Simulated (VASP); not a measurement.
Calculation: vdW-DF-cx, VASP's PBE PAW potentials (set 64) (plane waves; VASP 6.6.1).

The input files of a VASP run:

File KPOINTS:
```
K-points
0
G
13 13 5
```

File POSCAR:
```
C
1.0
  1.2338911399  -2.1371616476   0.0000000000
  1.2338911399   2.1371616476   0.0000000000
  0.0000000000   0.0000000000   6.4758795199
C
4
Direct
  0.0000000000   0.0000000000   0.2500000000
  0.0000000000   0.0000000000   0.7500000000
  0.3333330000   0.6666670000   0.2500000000
  0.6666670000   0.3333330000   0.7500000000
```

**INCAR**
```
! general
SYSTEM  =C
PREC    =Accurate
ENCUT   =520
LREAL   =.FALSE.
LASPH   =.TRUE.

! electronic loop
EDIFF   =1E-6
NELM    =100
ALGO    =Normal

! smearing
ISMEAR  =1
SIGMA   =0.1

! functional
GGA     =CX
LUSE_VDW=.TRUE.
AGGAC   =0.0

! ions
IBRION  =2
NSW     =60
ISIF    =3
EDIFFG  =-0.02

! output
LWAVE   =.FALSE.
LCHARG  =.FALSE.
```

POTCAR, in this order: C (PBE.64 set). Program: vasp_std.

The run wrote:

**OSZICAR**
```
       N       E                     dE             d eps       ncg     rms          rms(c)
DAV:   1     0.485363055502E+02    0.48536E+02   -0.83423E+03  1520   0.123E+03
DAV:   2    -0.313906446346E+02   -0.79927E+02   -0.73909E+02  2016   0.231E+02
DAV:   3    -0.347603226109E+02   -0.33697E+01   -0.33415E+01  1964   0.472E+01
DAV:   4    -0.348014987256E+02   -0.41176E-01   -0.41134E-01  1856   0.600E+00
DAV:   5    -0.348023960248E+02   -0.89730E-03   -0.89706E-03  1884   0.851E-01    0.907E+00
DAV:   6    -0.331782322458E+02    0.16242E+01   -0.16282E+00  1748   0.872E+00    0.528E+00
DAV:   7    -0.326625117368E+02    0.51572E+00   -0.18623E+00  1788   0.950E+00    0.123E+00
DAV:   8    -0.326672561385E+02   -0.47444E-02   -0.59464E-02  1752   0.168E+00    0.118E-01
DAV:   9    -0.326670104029E+02    0.24574E-03   -0.14319E-03  1908   0.310E-01    0.621E-02
DAV:  10    -0.326671580360E+02   -0.14763E-03   -0.20514E-04  1856   0.126E-01    0.383E-02
DAV:  11    -0.326671566083E+02    0.14277E-05   -0.31502E-06  1768   0.164E-02    0.243E-03
DAV:  12    -0.326671569238E+02   -0.31551E-06   -0.56331E-07  1352   0.666E-03
   1 F= -.32667157E+02 E0= -.32667200E+02  d E =-.326672E+02
       N       E                     dE             d eps       ncg     rms          rms(c)
DAV:   1    -0.326677849502E+02   -0.62834E-03   -0.17127E-02  1584   0.109E+00    0.820E-02
DAV:   2    -0.326674774415E+02    0.30751E-03   -0.41027E-04  1808   0.156E-01    0.455E-02
DAV:   3    -0.326673466469E+02    0.13079E-03   -0.42384E-04  1876   0.141E-01    0.121E-02
DAV:   4    -0.326673460977E+02    0.54921E-06   -0.87681E-06  1832   0.233E-02
   2 F= -.32667346E+02 E0= -.32667390E+02  d E =-.189174E-03
       N       E                     dE             d eps       ncg     rms          rms(c)
DAV:   1    -0.326678937436E+02   -0.54710E-03   -0.18649E-02  1536   0.114E+00    0.846E-02
DAV:   2    -0.326675645800E+02    0.32916E-03   -0.44272E-04  1800   0.162E-01    0.469E-02
DAV:   3    -0.326674243352E+02    0.14024E-03   -0.45488E-04  1828   0.146E-01    0.125E-02
DAV:   4    -0.326674238567E+02    0.47849E-06   -0.90461E-06  1836   0.238E-02
   3 F= -.32667424E+02 E0= -.32667468E+02  d E =-.266933E-03
       N       E                     dE             d eps       ncg     rms          rms(c)
DAV:   1    -0.326675255163E+02   -0.10118E-03   -0.12522E-03  1564   0.291E-01    0.233E-02
DAV:   2    -0.326675021107E+02    0.23406E-04   -0.33176E-05  1644   0.448E-02    0.123E-02
DAV:   3    -0.326674927370E+02    0.93737E-05   -0.29550E-05  1772   0.373E-02    0.290E-03
DAV:   4    -0.326674927227E+02    0.14307E-07   -0.50702E-07  1280   0.575E-03
   4 F= -.32667493E+02 E0= -.32667536E+02  d E =-.688660E-04
       N       E                     dE             d eps       ncg     rms          rms(c)
DAV:   1    -0.326679947178E+02   -0.50198E-03   -0.11123E-02  1528   0.868E-01    0.730E-02
DAV:   2    -0.326677652044E+02    0.22951E-03   -0.30811E-04  1612   0.136E-01    0.384E-02
DAV:   3    -0.326676763560E+02    0.88848E-04   -0.28635E-04  1772   0.116E-01    0.911E-03
DAV:   4    -0.326676764237E+02   -0.67619E-07   -0.51104E-06  1708   0.180E-02
   5 F= -.32667676E+02 E0= -.32667720E+02  d E =-.252567E-03
       N       E                     dE             d eps       ncg     rms          rms(c)
DAV:   1    -0.326692055352E+02   -0.15292E-02   -0.44324E-02  1512   0.173E+00    0.145E-01
DAV:   2    -0.326682907031E+02    0.91483E-03   -0.12282E-03  1588   0.271E-01    0.766E-02
DAV:   3    -0.326679377268E+02    0.35298E-03   -0.11444E-03  1744   0.232E-01    0.182E-02
DAV:   4    -0.326679381953E+02   -0.46848E-06   -0.20559E-05  1776   0.361E-02    0.139E-02
DAV:   5    -0.326679375467E+02    0.64858E-06   -0.35077E-06  1768   0.170E-02
   6 F= -.32667938E+02 E0= -.32667982E+02  d E =-.513690E-03
```

OUTCAR:
```
------------------------ aborting loop because EDIFF is reached ----------------------------------------
  FORCE on cell =-STRESS in cart. coord.  units (eV):
  Direction    XX          YY          ZZ          XY          YZ          ZX
  --------------------------------------------------------------------------------------
  Total        0.0412620      0.0412619      0.0551421     -0.0000000      0.0000000      0.0000000
  in kB        1.9204598      1.9204589      2.5664860     -0.0000000      0.0000000      0.0000000
  external PRESSURE =       2.1358016 kB  Pullay stress =       0.0000000 kB
  volume of cell :       34.42
      direct lattice vectors                 reciprocal lattice vectors
     1.233589586 -2.136639341  0.000000000     0.405321191 -0.234012353  0.000000000
     1.233589586  2.136639341 -0.000000000     0.405321191  0.234012353  0.000000000
     0.000000000  0.000000000  6.530151676     0.000000000  0.000000000  0.153135800
 POSITION                                       TOTAL-FORCE (eV/Angst)
 -----------------------------------------------------------------------------------
      0.00000     -0.00000      1.63254        -0.000000     -0.000000     -0.000000
      1.23359     -2.13664      4.89761        -0.000000      0.000000      0.000000
      1.23359      0.71221      1.63254         0.000000     -0.000000     -0.000000
      1.23359     -0.71221      4.89761        -0.000000      0.000000      0.000000
 -----------------------------------------------------------------------------------
    total drift:                               -0.000000     -0.000000      0.000000
  FREE ENERGIE OF THE ION-ELECTRON SYSTEM (eV)
  ---------------------------------------------------
  free  energy   TOTEN  =       -32.6679375467 eV

  energy  without entropy=      -32.6680698244  energy(sigma->0) =      -32.66798164

 reached required accuracy - stopping structural energy minimisation
```
(Selected blocks of OUTCAR.)

File CONTCAR:
```
C
   1.00000000000000
     1.2335895857603143   -2.1366393408767075    0.0000000000000000
     1.2335895857603143    2.1366393408767075   -0.0000000000000000
     0.0000000000000000    0.0000000000000000    6.5301516757528715
  C
     4
Direct
     0.0000000000000000    0.0000000000000000    0.2500000000000000
     1.0000000000000000    0.0000000000000000    0.7500000000000000
     0.3333330000000032    0.6666669999999968    0.2500000000000000
     0.6666669999999968    0.3333330000000032    0.7500000000000000
```

The compound is C in the graphite structure. This run relaxes it, but meets its stopping criterion with a stress of about 2.6 kB left along c. The layers are soft in that direction, so the final c of 6.53 Å is still somewhat short of this functional's equilibrium value. Symmetry was kept, so distortions that lower it aren't found. The start is the result of an earlier pass.
